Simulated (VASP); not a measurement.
VASP input:

File POSCAR:
```
CdI2
1
    2.1200000000    -3.6719480000     0.0000000000
    2.1200000000     3.6719480000     0.0000000000
    0.0000000000     0.0000000000     6.8600000000
Cd I
1 2
Cartesian
  0.0000000000   0.0000000000   0.0000000000
  0.3333330000   0.6666670000   0.2490000000
  0.6666670000   0.3333330000   0.7510000000
```

INCAR:
```
SYSTEM = CdI2
PREC = Accurate
ENCUT = 400
EDIFF = 1E-6
NELM = 100
ALGO = Normal
LREAL = .FALSE.
LASPH = .TRUE.
ISMEAR = 0
SIGMA = 0.05
GGA = PE
LMAXMIX = 4
LWAVE = .FALSE.
LCHARG = .FALSE.
ISIF = 2
```

**KPOINTS**
```
Automatic mesh
0
Gamma
5 5 3
0 0 0
```

POTCAR, in this order: Cd I (PBE.64 set). Program: vasp_std.

The resulting files:

### standard output
```
 POSCAR found type information on POSCAR CdI
 POSCAR found :  2 types and       3 ions
 Reading from existing POTCAR
 Reading from existing POTCAR
 LDA part: xc-table for (Slater+PW92), standard interpolation

 -----------------------------------------------------------------------------
|                                                                             |
|           W    W    AA    RRRRR   N    N  II  N    N   GGGG   !!!           |
|           W    W   A  A   R    R  NN   N  II  NN   N  G    G  !!!           |
|           W    W  A    A  R    R  N N  N  II  N N  N  G       !!!           |
|           W WW W  AAAAAA  RRRRR   N  N N  II  N  N N  G  GGG   !            |
|           WW  WW  A    A  R   R   N   NN  II  N   NN  G    G                |
|           W    W  A    A  R    R  N    N  II  N    N   GGGG   !!!           |
|                                                                             |
|     The distance between some ions is very small. Please check the          |
|     nearest-neighbor list in the OUTCAR file.                               |
|     I HOPE YOU KNOW WHAT YOU ARE DOING!                                     |
|                                                                             |
 -----------------------------------------------------------------------------

 POSCAR, INCAR and KPOINTS ok, starting setup
 WAVECAR not read
 entering main loop
       N       E                     dE             d eps       ncg     rms          rms(c)

 -----------------------------------------------------------------------------
|                                                                             |
|     EEEEEEE  RRRRRR   RRRRRR   OOOOOOO  RRRRRR      ###     ###     ###     |
|     E        R     R  R     R  O     O  R     R     ###     ###     ###     |
|     E        R     R  R     R  O     O  R     R     ###     ###     ###     |
|     EEEEE    RRRRRR   RRRRRR   O     O  RRRRRR       #       #       #      |
|     E        R   R    R   R    O     O  R   R                               |
|     E        R    R   R    R   O     O  R    R      ###     ###     ###     |
|     EEEEEEE  R     R  R     R  OOOOOOO  R     R     ###     ###     ###     |
|                                                                             |
|     EDDAV: Call to ZHEGV failed. Returncode = 13 2 16                       |
|                                                                             |
|       ---->  I REFUSE TO CONTINUE WITH THIS SICK JOB ... BYE!!! <----       |
|                                                                             |
 -----------------------------------------------------------------------------
```

**Question.** Read input and log: which fault does this run have?
A. Methfessel-Paxton smearing was used on a material with a gap
B. LDAUL, LDAUU and LDAUJ hold more entries than there are species
C. fractional coordinates stand under the word Cartesian
D. POTIM is too large for the ionic optimiser

**Answer.** C, fractional coordinates stand under the word Cartesian. VASP stops with an error: EDDAV: Call to ZHEGV failed. Returncode = 13 2 16 ----> I REFUSE TO CONTINUE WITH THIS SICK JOB ... BYE!!! <----

To mend it, correct POSCAR.
**POSCAR**
```
CdI2
1
    2.1200000000    -3.6719480000     0.0000000000
    2.1200000000     3.6719480000     0.0000000000
    0.0000000000     0.0000000000     6.8600000000
Cd I
1 2
Direct
  0.0000000000   0.0000000000   0.0000000000
  0.3333330000   0.6666670000   0.2490000000
  0.6666670000   0.3333330000   0.7510000000
```
The mended run (PBE GGA, plane waves, VASP's PBE PAW potentials (set 64)) converges, and its OSZICAR ends with
```
   1 F= -.54743705E+01 E0= -.54743705E+01  d E =-.129594E-14
```

The compound is CdI2 in the 1T layered structure. The cell was not relaxed at this level.
